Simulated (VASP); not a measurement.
# ZrNbN2 (P1) in VASP: single point with PBE

Aim: the single point of ZrNbN2 with PBE.

Everything below comes from runs of VASP 6.6.1. Logs are shortened: lines on timing, memory, paths and dates and some standing lists are left out, and cuts for length are marked.

## Step 1: The cell of the first run

The typed cell holds 20 atoms: a = 5.467 Å, b = 5.569 Å, c = 8.416 Å, α = 84.19°, β = 71.04°, γ = 71.08°.

## Step 2: Single point, PBE

Input file INCAR:

```
  ALGO = Normal
  EDIFF = 1E-6
  ENCUT = 600
  GGA = PE
  GGA_COMPAT = False
  ISIF = 2
  ISMEAR = 0
  ISYM = 0
  LASPH = True
  LCHARG = True
  LELF = True
  LREAL = False
  LVHAR = True
  LWAVE = False
  NBANDS = 104
  NELM = 120
  PREC = Accurate
  SIGMA = 0.1
```

Input file KPOINTS:

```
Automatic mesh
0
Gamma
  3 3 2
  0 0 0.5
```

Input file POSCAR:

```
ZrNbN2
1.0
    2.2373233405      2.2369243895      4.4586183294
   -2.3077436520     -2.2906427247      4.5206876527
    6.7580636459     -4.4990649331      2.2188704295
N Zr Nb
10 5 5
Direct
    0.9454143812      0.7447323256      0.5999024995
    0.8554669230      0.2493933604      0.7999929551
    0.3354224220      0.7661226341      0.8013747587
    0.7512248912      0.7421226342      0.9968601779
    0.1569814500      0.7479905331      0.1976898845
    0.0370121953      0.2523581215      0.4042598897
    0.5536919450      0.7380566600      0.4080646296
    0.4561871983      0.2452948334      0.5978558018
    0.2541795865      0.2447769011      1.0061450849
    0.6411500988      0.2597131522      0.1929504860
    0.2000555983     -0.0024606806      0.5944566292
    0.5988589611      0.9983219660      0.8007533014
    0.9914384603      0.0045528143      0.0065842250
    0.3019658510      0.4948211477      0.3996911649
    0.8966610709      0.4999722247      0.2005437681
    0.1175474977      0.4954349163      0.8004042048
    0.4106456463      0.9930430888      0.2085498464
    0.7928204860     -0.0011093544      0.3919759281
    0.6796750524      0.5040389364      0.6196160623
    0.4947594058      0.5048907210      0.9831014705
```

Potentials or basis: VASP PAW PBE potentials, release 64 (N, Zr_sv, Nb_sv).

Command:

```bash
$ cat potpaw_PBE.64/N/POTCAR potpaw_PBE.64/Zr_sv/POTCAR potpaw_PBE.64/Nb_sv/POTCAR > POTCAR
$ mpirun -np 1 vasp_std > vasp.out
```

OUTCAR:

```text
EDIFF = 1E-6
   ENCUT = 600
   GGA = PE
   ISIF = 2
   ISMEAR = 0
   ISYM = 0
   LASPH = True
   LREAL = False
   NELM = 120
   PREC = Accurate

 ion  position               nearest neighbor table
   1  0.945  0.745  0.600-  19 2.24  12 2.26  11 2.27  14 2.27  16 2.32  18 2.33
   2  0.855  0.249  0.800-  19 2.21  20 2.22  13 2.27  11 2.27  12 2.28  16 2.28
   3  0.335  0.766  0.801-  20 2.19  19 2.19  16 2.21  12 2.22  11 2.24  13 2.24
   4  0.751  0.742  0.997-  20 2.25  12 2.26  15 2.26  16 2.27  13 2.28  17 2.29
   5  0.157  0.748  0.198-  13 2.26  17 2.26  18 2.27  14 2.27  15 2.28  20 2.28
   6  0.037  0.252  0.404-  11 2.24  15 2.26  18 2.26  14 2.27  17 2.31  19 2.35
   7  0.554  0.738  0.408-  18 2.22  11 2.23  14 2.24  15 2.25  19 2.26  17 2.26
   8  0.456  0.245  0.598-  19 2.22  16 2.24  18 2.25  14 2.26  12 2.26  11 2.27
   9  0.254  0.245  0.006-  20 2.21  13 2.26  15 2.26  12 2.26  16 2.28  17 2.30
  10  0.641  0.260  0.193-  17 2.21  13 2.21  14 2.23  15 2.24  18 2.29  20 2.31
  11  0.200  0.998  0.594-   7 2.23   3 2.24   6 2.24   1 2.27   8 2.27   2 2.27  17 3.07  18 3.14
                            19 3.17  12 3.18  14 3.19  14 3.19  12 3.20  18 3.21  16 3.22  16 3.25
  12  0.599  0.998  0.801-   3 2.22   4 2.26   1 2.26   9 2.26   8 2.26   2 2.28  19 3.12  20 3.13
                            16 3.14  20 3.15  19 3.15  13 3.18  11 3.18  13 3.20  11 3.20  17 3.25
  13  0.991  0.005  0.007-  10 2.21   3 2.24   5 2.26   9 2.26   2 2.27   4 2.28  18 3.07  17 3.09
                            15 3.16  12 3.18  20 3.19  12 3.20  15 3.21  16 3.23  16 3.24  20 3.24
  14  0.302  0.495  0.400-  10 2.23   7 2.24   8 2.26   6 2.27   1 2.27   5 2.27  15 3.14  18 3.15
                            17 3.16  15 3.18  11 3.19  11 3.19  16 3.19  17 3.19  19 3.20  18 3.26
  15  0.897  0.500  0.201-  10 2.24   7 2.25   9 2.26   4 2.26   6 2.26   5 2.28  17 3.13  14 3.14
                            18 3.15  13 3.16  14 3.18  16 3.19  20 3.19  18 3.20  13 3.21  20 3.28
  16  0.118  0.495  0.800-   3 2.21   8 2.24   4 2.27   9 2.28   2 2.28   1 2.32  20 2.96  19 2.97
                            12 3.14  15 3.19  14 3.19  11 3.22  13 3.23  13 3.24  11 3.25  12 3.28
  17  0.411  0.993  0.209-  10 2.21   7 2.26   5 2.26   4 2.29   9 2.30   6 2.31  18 2.98  11 3.07
                            13 3.09  15 3.13  14 3.16  14 3.19  12 3.25  13 3.25  15 3.29
  18  0.793  0.999  0.392-   7 2.22   8 2.25   6 2.26   5 2.27  10 2.29   1 2.33  17 2.98  13 3.07
                            11 3.14  15 3.15  14 3.15  15 3.20  11 3.21  12 3.25  14 3.26
  19  0.680  0.504  0.620-   3 2.19   2 2.21   8 2.22   1 2.24   7 2.26   6 2.35  20 2.89  16 2.97
                            12 3.12  12 3.15  11 3.17  14 3.20  11 3.26  14 3.29  15 3.34
  20  0.495  0.505  0.983-   3 2.19   9 2.21   2 2.22   4 2.25   5 2.28  10 2.31  19 2.89  16 2.96
                            12 3.13  12 3.15  13 3.19  15 3.19  13 3.24  15 3.28  14 3.32

IMPORTANT INFORMATION: All symmetrisations will be switched off!
NOSYMM: (Re-)initialisation of all symmetry stuff for point group C_1.

----------------------------------------------------------------------------------------

                                     Primitive cell

  volume of cell :     229.2412

  direct lattice vectors                    reciprocal lattice vectors
[... 128 lines left out ...]
  volume/ion in A,a.u.               =      11.46        77.35
  Fermi-wavevector in a.u.,A,eV,Ry     =   1.496201  2.827410 30.458241  2.238618
  Thomas-Fermi vector in A             =   2.608248
   LORBIT       =      0    0 simple, 1 ext, 2 COOP (PROOUT), +10 PAW based schemes
   GGA     = PE    functional components
   LHFCALC =     F    Hartree Fock is set to
   AEXX    =    0.0000 exact exchange contribution
   IVDW    =     0    specifies the selected vdW correction
   LEPSILON=     F    determine dielectric tensor
   LRPA    =     F    only Hartree local field effects (RPA)
 non-spin polarized calculation
 Gauss-broadening in eV      SIGMA  =   0.10
  energy-cutoff  :      600.00
  volume of cell :      229.24
 maximum number of plane-waves:      7662
 NGX is ok and might be reduce to    48
   NGX = 21   NGY = 23   NGZ = 33

 number of electron     175.0000000 magnetization

 Free energy of the ion-electron system (eV)
  ---------------------------------------------------
  ext. energy  EPLUGINS =         0.00000000
  ---------------------------------------------------
  free energy    TOTEN  =      -204.87012036 eV

  energy without entropy =     -204.84670208  energy(sigma->0) =     -204.85841122

 E-fermi :  12.5856     XC(G=0): -12.8500

 val. band max:       12.5488337953   @ k =   0.0000  -0.3333   0.2500
 cond. band min:      12.6079092504   @ k =  -0.3333   0.0000   0.2500
 fundamental gap:      0.0590754551
 Fermi energy:        12.5855878225

 k-point     1 :      -0.0000   -0.0000    0.2500
  band No.  band energies     occupation
      1     -43.5043      2.00000
      2     -43.4366      2.00000
      3     -43.4232      2.00000
      4     -43.4158      2.00000
      5     -43.3488      2.00000
      6     -36.9401      2.00000
[... 907 lines left out ...]
     98      14.8352      0.00000
     99      15.0630      0.00000
 [bands above 99 left out]

------------------------ aborting loop because EDIFF is reached ----------------------------------------

  FORCE on cell =-STRESS in cart. coord.  units (eV):
  Direction    XX          YY          ZZ          XY          YZ          ZX
  --------------------------------------------------------------------------------------
  -------------------------------------------------------------------------------------
  Total       -0.4376263     -0.4088987     -0.3347280      0.0668504     -0.0755915      0.1020490
  in kB       -3.0585904     -2.8578121     -2.3394294      0.4672209     -0.5283123      0.7132251
  external PRESSURE =      -2.7519440 kB  Pullay stress =       0.0000000 kB

 VOLUME and BASIS-vectors are now :
 -----------------------------------------------------------------------------
  energy-cutoff  :      600.00
  volume of cell :      229.24
      direct lattice vectors                 reciprocal lattice vectors
     2.237323341  2.236924389  4.458618329     0.066550986  0.155607627  0.112820025
    -2.307743652 -2.290642725  4.520687653    -0.109156028 -0.109785221  0.109854339
     6.758063646 -4.499064933  2.218870429     0.088664420 -0.089004892  0.000162884

 POSITION                                       TOTAL-FORCE (eV/Angst)
 -----------------------------------------------------------------------------------
      4.45073     -2.29010      8.91305         0.009881     -0.008366     -0.010779
      6.74482     -2.25688      6.71671        -0.032644     -0.021369      0.020207
      4.39818     -4.61004      6.73707         0.015133      0.012616     -0.014485
      6.70495     -4.50444      8.91623         0.001860      0.016287     -0.012354
     -0.03895     -2.25164      4.52000        -0.003005     -0.006564      0.019341
      2.23244     -2.31406      2.20286         0.006033      0.002835     -0.025531
[... 12 lines left out ...]
      4.54486     -2.42188      6.68386        -0.006955      0.013651     -0.029606
      6.58564     -4.47282      6.66977        -0.016048     -0.017261      0.006712
 -----------------------------------------------------------------------------------
    total drift:                                0.000175      0.000061      0.000280

  FREE ENERGIE OF THE ION-ELECTRON SYSTEM (eV)
  ---------------------------------------------------
  free  energy   TOTEN  =      -204.8701203592 eV

  energy  without entropy=     -204.8467020772  energy(sigma->0) =     -204.85841122
```

OSZICAR:

```text
N       E                     dE             d eps       ncg     rms          rms(c)
DAV:   1     0.233520303486E+04    0.23352E+04   -0.10255E+05  1872   0.196E+03
DAV:   2     0.202567634276E+02   -0.23149E+04   -0.22451E+04  2248   0.692E+02
DAV:   3    -0.219989043358E+03   -0.24025E+03   -0.23633E+03  2888   0.188E+02
DAV:   4    -0.238495998763E+03   -0.18507E+02   -0.18327E+02  3144   0.459E+01
DAV:   5    -0.239505360324E+03   -0.10094E+01   -0.10035E+01  3024   0.109E+01    0.604E+01
DAV:   6    -0.205461577487E+03    0.34044E+02   -0.23745E+02  2552   0.457E+01    0.257E+01
DAV:   7    -0.204982051006E+03    0.47953E+00   -0.26015E+01  3152   0.172E+01    0.142E+01
DAV:   8    -0.204944784648E+03    0.37266E-01   -0.25001E+00  2624   0.635E+00    0.425E+00
DAV:   9    -0.204902947743E+03    0.41837E-01   -0.88696E-01  2608   0.420E+00    0.155E+00
DAV:  10    -0.204873506303E+03    0.29441E-01   -0.28814E-01  3032   0.255E+00    0.950E-01
DAV:  11    -0.204870302170E+03    0.32041E-02   -0.48951E-02  2696   0.111E+00    0.461E-01
DAV:  12    -0.204869997423E+03    0.30475E-03   -0.10386E-02  2968   0.551E-01    0.227E-01
DAV:  13    -0.204870177291E+03   -0.17987E-03   -0.35540E-03  2800   0.267E-01    0.660E-02
DAV:  14    -0.204870125194E+03    0.52097E-04   -0.35175E-04  2736   0.926E-02    0.379E-02
DAV:  15    -0.204870122923E+03    0.22704E-05   -0.51022E-05  3224   0.351E-02    0.200E-02
DAV:  16    -0.204870121500E+03    0.14231E-05   -0.10696E-05  2568   0.188E-02    0.995E-03
DAV:  17    -0.204870120274E+03    0.12263E-05   -0.20529E-06  1456   0.906E-03    0.546E-03
DAV:  18    -0.204870120359E+03   -0.85387E-07   -0.70863E-07  1368   0.641E-03
   1 F= -.20487012E+03 E0= -.20485841E+03  d E =-.234183E-01
```

stdout:

```text
POSCAR found type information on POSCAR N ZrNb
 POSCAR found :  3 types and      20 ions
 scaLAPACK will be used
 -----------------------------------------------------------------------------
|                                                                             |
|                                                                             |
|     You have a (more or less) 'large supercell' and for larger cells it     |
|     might be more efficient to use real-space projection operators.         |
|     Therefore, try LREAL= Auto in the INCAR file.                           |
|     Mind: For very accurate calculation, you might also keep the            |
|     reciprocal projection scheme (i.e. LREAL=.FALSE.).                      |
|                                                                             |
 -----------------------------------------------------------------------------

 LDA part: xc-table for (Slater+PW92), standard interpolation
 POSCAR, INCAR and KPOINTS ok, starting setup
 FFT: planning ... GRIDC
 FFT: planning ... GRID_SOFT
 FFT: planning ... GRID
 WAVECAR not read
 entering main loop
```

Run time: 7.9 min. Hardware: 1 thread of Oxide Virtual Turin-like, shared host; peak memory 0.48 GiB.

What came out:

```
Free energy            : -204.8701 eV
Pressure               : -0.3 GPa
Largest force          : 0.044 eV/Å
Band gap on the k mesh : zero (an odd number of electrons rules out a gap without spin polarisation)
```

Forces in eV/Å, atoms in the order of the input:
```
N    0.010 -0.008 -0.011
N   -0.033 -0.021  0.020
N    0.015  0.013 -0.014
N    0.002  0.016 -0.012
N   -0.003 -0.007  0.019
N    0.006  0.003 -0.026
N    0.004 -0.004  0.022
N    0.002 -0.007  0.017
N   -0.003  0.010  0.009
N    0.006  0.005 -0.026
Zr  -0.028 -0.012 -0.004
Zr   0.002  0.002 -0.014
Zr   0.009 -0.006  0.018
Zr  -0.006  0.011 -0.022
Zr   0.012 -0.003  0.031
Nb   0.016  0.020  0.011
Nb   0.012 -0.009  0.000
Nb  -0.001  0.000  0.004
Nb  -0.007  0.014 -0.030
Nb  -0.016 -0.017  0.007
```

Levels at points of the mesh, in eV from the Fermi level:
| k point | band 83 | band 84 | band 85 | band 86 | band 87 | band 88 | band 89 | band 90 | band 91 | band 92 |
| --- | --- | --- | --- | --- | --- | --- | --- | --- | --- | --- |
| (0.00, 0.00, 0.25) | -0.93 | -0.78 | -0.56 | -0.49 | -0.27 | 0.26 | 0.47 | 0.60 | 0.79 | 0.92 |

Caveat: the k points lie up to 0.43 Å⁻¹ apart, too coarse for converged energies and pressures of a metal; an odd number of electrons without spin polarisation forces a metal; a magnetic or distorted state may lie lower.

The gap in the log of VASP goes by the Fermi energy; the results here count the filled bands.